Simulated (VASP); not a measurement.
Input of a VASP 6.6.1 run:

File INCAR:

```
SYSTEM = CsRu2
PREC = Accurate ; ENCUT = 600
EDIFF = 1E-7 ; ISMEAR = 1
SIGMA = 0.1 ; LREAL = .FALSE.
LASPH = .TRUE. ; NELM = 80
ALGO = Fast ; ISIF = 3
LWAVE = .FALSE. ; LCHARG = .FALSE.
GGA = PE ; IBRION = 2
NSW = 40 ; EDIFFG = -0.02
```

The input KPOINTS:

```
Automatic mesh
0
G
  6 6 9
  0 0 0
```

File POSCAR:

```
CsRu2
1.0
    4.9841158000      0.0000000000      0.0000000000
    0.0000000000      4.9841158000      0.0000000000
    0.0000000000      0.0000000000      3.0646455100
Cs Ru
1 2
Direct
    0.0000000000      0.0000000000      0.0000000000
    0.5000000000      0.0000000000      0.5000000000
    0.0000000000      0.5000000000      0.5000000000
```

Potentials or basis: VASP PAW PBE potentials, release 64 (Cs_sv, Ru_pv).

The run is started by

```sh
$ cat potpaw_PBE.64/Cs_sv/POTCAR potpaw_PBE.64/Ru_pv/POTCAR > POTCAR
$ mpirun -np 1 vasp_std > vasp.out
```

(1) Estimate the relaxed cell.

(2) What does it give for the space group after relaxing (to 0.05 Å)?

(3) Estimate the band gap on the k mesh.

Answers

(1) a = 3.518 Å, b = 3.518 Å, c = 5.605 Å, α = 90.00°, β = 90.00°, γ = 90.00°.

(2) P4/mmm (No. 123).

(3) none (metal or under the smearing width).

Timing: the PBE cell relaxation behind this (3 atoms in its input) took 15 min of wall time on one MPI rank of Intel Xeon 6975P-C (Granite Rapids). The host was shared, so the time is rough.
